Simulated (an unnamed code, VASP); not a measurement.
# SnSe2 in two plane-wave programs, part 3 of 3

Wanted: the spread between two codes on one cell, functional and k mesh. The cell is taken from a series of runs on this material, whose earlier steps may have relaxed, scaled, displaced or heated it; both programs get it as it stands.

VASP 6.6.1 and the unnamed code.

So far: Starting point; VASP: zone-centre phonons, LDA.

### Step 3. The unnamed code: zone-centre phonons, LDA

Level of this step: the unnamed code beside VASP: Kohn-Sham DFT, plane waves, LDA (unnamed code).

The unnamed code runs on its default PAW (the set named soft_2) files.

The same cell, functional (in two slightly different forms) and mesh now go to the unnamed code, which takes its cutoff from its data sets.

input.yaml reads:

```yaml
crystal:
  lattice:
    - [3.7695304131, 0.0, 0.0]
    - [-1.8847652065, 3.2645090981, 0.0]
    - [0.0, 0.0, 29.9272]
  atoms:
    - { symbol: Sn, position: [0.0, 0.0, 0.3341441899] }
    - { symbol: Se, position: [0.3333333333, 0.6666666667, 0.386885304] }
    - { symbol: Se, position: [0.6666666667, 0.3333333333, 0.2814030758] }
  periodic: [true, true, false]
kpoints:
  mp_grid: { grid: [9, 9, 1] }
hamiltonian:
  xc: lda
scf:
  occupations: { method: fixed }
output:
  eigenvalues: true
phonons:
  method: dfpt
  dielectric: true
```

On the command line:

```
> dft run input.yaml --threads 2 --pin off --max-ram 5120MiB --backend cpu --events-out ev --progress --plain --runs-dir out
```

Numbers of over 12 decimals in the logs are rounded to 6 here.

The program printed:

```text
Warning: phonons.dielectric: true without phonons.rigid_motions: the static dielectric tensor ε⁰ will be withheld (ε∞, Z* and the rows of modes are given); for a crystal or a slab, whose only rigid motions are the translations, set phonons.rigid_motions: translations
Warning: crystal.symmetry: narrowed to the stabiliser of the run's FFT grids — unitary ops 12 → 6. A phonons.method: dfpt run fills in the rows of the dynamical matrix that it does not solve by its symmetry operations, which is exact only for operations that map its FFT grids onto themselves: filled in by any other, the frequencies could depend on the order in which like atoms are typed, or, by more than the grids' own error, on where the crystal sits among the grids' points. Excluded: 6 operations. The run can therefore solve more perturbations, solve them on more k-points, or both, and cost more. [rest of the remark cut]
Engine: dft, aarch64-unknown-linux-gnu
Pseudopotentials: kind: paw
Pseudopotential: Sn, paw, valence charge 14, recommended cutoff 420 eV (normal), Sn.paw
Pseudopotential: Se, paw, valence charge 16, recommended cutoff 420 eV (normal), Se.paw
Functional definition: SPW92
  exchange = slater_x
  correlation = pw_c
Crystal: 3 atoms, lattice volume = 368.274 Å³
Basis set: ecut = 420 eV, 7253 PW (Γ), exchange–correlation on 54×54×432 points (8 copies of the dense FFT grid, shifted against one another)
Bands: 28, of which v1, the nominal top of the filled ones, is band 23 counted from 1 (22 counted from 0)
Symmetry: 12 space group operations
k-points: 25 of 81 (irreducible under 2 space group operations, time reversal used)
Non-local potential: Sn, projectors of the file, l = 0: 2, l = 1: 2, l = 2: 2, l = 3: 2
Non-local potential: Se, projectors of the file, l = 0: 2, l = 1: 2, l = 2: 3, l = 3: 1
PAW form: soft (Blöchl's): semilocal exchange-correlation on the pseudo side does not see the compensation charge
PAW frozen core: Sn, regenerated for the run's functional, and the local potential with it (the file was generated under x = pbe(κ = 0.804, μ = 0.219515), c = pbe(β = 0.066725))
PAW frozen core: Se, regenerated for the run's functional, and the local potential with it (the file was generated under x = pbe(κ = 0.804, μ = 0.219515), c = pbe(β = 0.066725))
PAW one-centre angular grid: Sn, 590 points (default); XC on 64 Gauss nodes
PAW one-centre angular grid: Se, 590 points (default); XC on 64 Gauss nodes
Initial density: superposition of atomic densities (neutral atoms: chi_scale 0, normalization atom), corrected by the library's trained network
Initial wavefunctions: pseudopotential atomic-orbital guess
Functional: x = slater, c = lda
SCF iter   1: F=—  HF=-16646.869889 eV  |F-HF|=—  |Δ(HF+E_count)|=         —  Δρ=2.66e-3  dr2=1.35e-2  ethr=1.77e-3  ⟨swp⟩=7.3  Hψ=3161  notcnv=0  defer=69
preconditioner: auto → Resta (q_TF=auto, 1.929 Å⁻¹)  ε∞=1.6  [insulator: Δε(μ)=0.732 eV  Ē_g=10.018 eV  n_scr=24 (ndim 8)  ℏωp=7.7 eV  f_vac=0.773  ε∞_Penn≈1.6  vacuum switching on, ρ_ref=7.3e-3 e/Å³]
SCF iter   2: F=—  HF=-16646.863750 eV  |F-HF|=—  |Δ(HF+E_count)|=   6.14e-3  Δρ=1.10e-3  dr2=2.10e-3  ethr=2.94e-5  ⟨swp⟩=4.6  Hψ=1568  notcnv=0  defer=74
SCF iter   3: F=—  HF=-16646.863910 eV  |F-HF|=—  |Δ(HF+E_count)|=   1.60e-4  Δρ=1.97e-4  dr2=1.26e-4  ethr=4.57e-6  ⟨swp⟩=3.0  Hψ=1243  notcnv=0  defer=74
SCF iter   4: F=—  HF=-16646.863953 eV  |F-HF|=—  |Δ(HF+E_count)|=   4.32e-5  Δρ=5.98e-5  dr2=5.04e-5  ethr=2.74e-7  ⟨swp⟩=3.1  Hψ=1222  notcnv=0  defer=74
SCF iter   5: F=—  HF=-16646.863944 eV  |F-HF|=—  |Δ(HF+E_count)|=   9.02e-6  Δρ=1.38e-5  dr2=1.74e-6  ethr=1.09e-7  ⟨swp⟩=3.3  Hψ=1100  notcnv=0  defer=74
SCF iter   6: F=—  HF=-16646.863988 eV  |F-HF|=—  |Δ(HF+E_count)|=   4.41e-5  Δρ=4.52e-6  dr2=1.19e-7  ethr=3.78e-9  ⟨swp⟩=3.6  Hψ=1444  notcnv=0  defer=74
SCF iter   7: F=—  HF=-16646.863988 eV  |F-HF|=—  |Δ(HF+E_count)|=   1.56e-7  Δρ=1.12e-6  dr2=4.95e-9  ethr=2.59e-10  ⟨swp⟩=3.7  Hψ=1511  notcnv=0  defer=73
SCF iter   8: F=—  HF=-16646.863988 eV  |F-HF|=—  |Δ(HF+E_count)|=   3.73e-8  Δρ=2.08e-7  dr2=1.27e-10  ethr=1.08e-11  ⟨swp⟩=3.3  Hψ=1547  notcnv=0  defer=73
SCF iter   9: F=-16646.863988 eV  HF=-16646.863988 eV  |F-HF|=1.38e-10  |Δ(HF+E_count)|=   2.31e-9  Δρ=7.06e-8  dr2=1.96e-11  ethr=1.00e-12  ⟨swp⟩=27.3  Hψ=6692  notcnv=0
SCF 1 converged in 9 iterations: F = -16646.863988 eV  dr2 = 1.96e-11
  greatest PAW one-centre occupation: 1.000 electrons in one spin orbital (limit 2), on the Se atom at site 2 (counted from 0), in its partial waves of l = 2
NSCF: frozen V_eff on 2 k-points
DFPT response loops at Γ: preconditioner auto → none (the input reference at scf.mixing.eps_inf says where Resta's filter doesn't serve); β = 0.50; Broyden in place of MSR1
── the response to a field inside a basis, on 12×12×1 k-points: an SCF that follows is theirs, and a resumed run solves both again ──
Bands: 24, of which v1, the nominal top of the filled ones, is band 23 counted from 1 (22 counted from 0)
k-points: 42 of 144 (irreducible under 2 space group operations, time reversal used)
Initial density: handed on by an earlier stage of this run
Initial wavefunctions: pseudopotential atomic-orbital guess (no wavefunctions were taken with the density)
Eigensolver: Dense (42 Hₖ)
SCF iter   1: F=—  HF=-16646.855434 eV  |F-HF|=—  |Δ(HF+E_count)|=         —  Δρ=5.64e-5  dr2=5.33e-6  ethr=1.00e-1
preconditioner: auto → Resta (q_TF=auto, 1.929 Å⁻¹)  ε∞=2.3  [insulator: Δε(μ)=0.713 eV  Ē_g=6.864 eV  n_scr=24 (ndim 8)  ℏωp=7.7 eV  f_vac=0.771  ε∞_Penn≈2.3  vacuum switching on, ρ_ref=3.4e-3 e/Å³]
SCF iter   2: F=—  HF=-16646.855433 eV  |F-HF|=—  |Δ(HF+E_count)|=   3.87e-7  Δρ=2.90e-5  dr2=1.46e-6  ethr=1.16e-8
SCF iter   3: F=—  HF=-16646.855434 eV  |F-HF|=—  |Δ(HF+E_count)|=   3.22e-7  Δρ=8.73e-6  dr2=2.26e-7  ethr=3.18e-9
SCF iter   4: F=-16646.855434 eV  HF=-16646.855434 eV  |F-HF|=1.74e-8  |Δ(HF+E_count)|=   1.93e-8  Δρ=1.29e-6  dr2=8.46e-9  ethr=4.91e-10
SCF 1 converged in 4 iterations: F = -16646.855434 eV  dr2 = 8.46e-9
DFPT response loops at Γ: mixed as the last ones told, above
SCF converged after 9 iterations
Free energy (F): -16646.863988 eV
Harris-Foulkes:  -16646.863988 eV  (|F-HF|=1.38e-10)
Internal energy: -16646.863988 eV  (E = F + TS)
E sigma→0 (E₀):  -16646.863988 eV
Fermi energy:    -6.117135 eV
--- Per-component energies (eV) ---
  E_band       = -1513.328083
  E_kinetic    = 427.966886
  E_local      = -97030.297086  (includes V_loc(G=0)·N_el)
  E_nonlocal   = -1205.027536
  E_hartree    = 48261.948689
  E_xc         = -585.068289
  E_vxc        = -294.555136  (∫ρ·V_xc dr)
  E_paw        = -7653.390899  (= ΣΔE_a)
  E_vpaw       = 64.688843  (= ΣTr[D̂ρ^β])
  E_aug_tail   = -0.001246  (compensation charges beyond the density's cutoff)
  E_ewald      = 41132.145870
  E_core_change = 4.859623  (= ΣΔE_core)
  E_smearing   = -0.000000  (= −TS)
  E_closure    = -0.000000  (closes the sum)
  Σ components = -16646.863988   (vs F -16646.863988, Δ=0.00e0)
--- Band table (eV; the first three rows and the last of 25) ---
  k-point 0: bands = [... 19 lower, -6.6265, -6.6265, -6.1919, -6.1919, -4.5211, -3.1052, -1.5171, -1.5171, ... 1 higher]
  k-point 1: bands = [... 19 lower, -7.3539, -7.0165, -6.8647, -6.1171, -3.9182, -2.4556, -1.6574 (-1.6574°), -1.2192, ... 1 higher]
  k-point 2: bands = [... 19 lower, -7.9709, -7.6399, -7.1392, -6.1985, -4.0957, -2.1568, -0.7326 (-0.7326°), -0.6618, ... 1 higher]
  k-point 24: bands = [... 19 lower, -9.4919, -8.3873, -7.5041, -6.6614, -4.0914, -1.5046, -0.6196, -0.0849, ... 1 higher]
  ° read free of the cell's end (the report's vacuum.weakly_bound_levels)
--- Phonons (Γ-DFPT): 6 representative perturbations + reference, on 25 of 81 k-points (Σ response iterations 22) ---
  ASR residual: 2.190e-4 → 0.000e0 eV/Å²; symmetrization residual: 9.367e-5 eV/Å²
  The last average, over the group as it would stand without the narrowing to the FFT grids, took up to 5.639e-6 eV/Å² of the zone centre's force constants
  ASR residual per site (eV/Å²): 2.19e-4 3.91e-5 2.19e-5
  Γ frequencies (cm⁻¹): 0.00 0.00 0.00 110.87 110.87 150.22 150.22 187.84 261.49
  ε∞ (high-frequency dielectric tensor):
        3.140078    -0.000000    -0.000000
       -0.000000     3.140078     0.000000
       -0.000000     0.000000     1.176747
  α∞ (the layer's polarisability for a field applied outside it; Å, Gaussian; ε∞ is over the cell's 29.927 Å):
        5.096662    -0.000000    -0.000000
       -0.000000     5.096662     0.000000
       -0.000000     0.000000     0.420929
  ε⁰ (static dielectric tensor): not given — the deck does not say what the cell's rigid motions are, and on a molecule in a box or a wire the rigid rotations would enter the sum over the modes at Γ. For a crystal or a slab, whose only rigid motions are the translations, set phonons.rigid_motions: translations.
  Born effective charges Z* (e; rows j = field, columns β = displacement):
    site 0:
         4.89515    0.00000   -0.00000
         0.00000    4.89515    0.00000
        -0.00000    0.00000    0.28183
    site 1:
        -2.44758   -0.00000    0.00000
        -0.00000   -2.44758   -0.00000
         0.00000   -0.00000   -0.14091
    site 2:
        -2.44758   -0.00000    0.00000
        -0.00000   -2.44758   -0.00000
         0.00000   -0.00000   -0.14091
  Z* charge neutrality: 6.840e-3 e pre-enforcement
  solved inside a basis spanned on kpoints, on 12×12×1 k-points, its susceptibility summed on 16×16×1: ε∞ is read to err by 1.1e-2, Z* by 4.1e-2 e (field_mesh: kpoints solves on kpoints); Z* is corrected for what the basis lacks
  optical modes at Γ without the LO–TO term, one row a degenerate level:
      ω (cm⁻¹)  modes    IR ((D/Å)²/amu)
        110.87      2             0.0000
        150.22      2            16.3145
        187.84      1             0.0000
        261.49      1             0.0270
```

Run time: 3.7 min. Hardware: 2 threads of Arm Neoverse V1, shared host; peak memory 1.7 GiB.

Reading the cycles: dr2 is the Hartree energy of the density residual (eV), the measure of convergence; HF is the Harris–Foulkes estimate of the energy, which meets the free energy F at convergence.

### Step 4. Comparison

Known differences besides the potentials themselves: fixed occupations in the unnamed code, narrow Gaussian smearing in VASP; the unnamed code cuts the interaction across the vacuum, VASP repeats the sheet without a dipole correction; VASP's response is taken on the typed mesh, the unnamed code refines its own for the field response alone; the data sets hold 46 valence electrons in the unnamed code (on its default PAW (the set named soft_2) files) and 26 in VASP; the cutoff is 420 eV in the unnamed code and 500 eV in VASP; VASP's log shows a relativistic correction to its local exchange, the unnamed code's none. Total energies have different zeros and are not compared.

The two programs side by side:

```csv
quantity,unnamed code,VASP,difference
optical mode 1 to 2 (cm⁻¹),110.9,111.4,-0.51 %
optical mode 3 to 4 (cm⁻¹),150.2,150.9,-0.47 %
optical mode 5 (cm⁻¹),187.8,188.4,-0.30 %
optical mode 6 (cm⁻¹),261.5,262.6,-0.44 %
```

Not compared: the dielectric constant (it scales with the vacuum, whose height the programs need not share). Modes are paired by rising frequency, not by their patterns, so a pair may set unlike modes beside each other; they are those without the splitting of longitudinal modes. Where the cell holds vacuum, a pressure given here is an average over it and none of the material.

### Step 5. What came out

| Item | Value |
| --- | --- |
| r.m.s. difference of the optical zone-centre modes, each program's sorted by frequency (zone-centre phonons, LDA) | 0.74 cm⁻¹ |
| difference in optical mode 1 to 2 (zone-centre phonons, LDA) | -0.5 % |

What this shows: The r.m.s. difference of the optical zone-centre modes, each program's sorted by frequency is 0.74 cm⁻¹ (zone-centre phonons, LDA). The data sets hold unlike numbers of valence electrons (46 in the unnamed code and 26 in VASP), so part of the differences may come from the potentials. Among the rows given in per cent, the largest difference of the zone-centre phonons, LDA pair is in optical mode 1 to 2, -0.5 %. How closely two codes agree says nothing of how well the functional describes the real material.

[Lines on the potential files, build, host, timing and source positions are cut from VASP's logs without a mark.]

[Logs are printed without paths, hosts, clocks, repeated set-up lines and the standing remarks that a program may print on its own settings, such as how far it seeks lower states.]

[Hosts, paths, dates, database ids (printed as entryN), source tags and the programs' standing remarks are cut or masked in the printed files.]

[VASP runs that did not converge can be left out without a line of their own.]
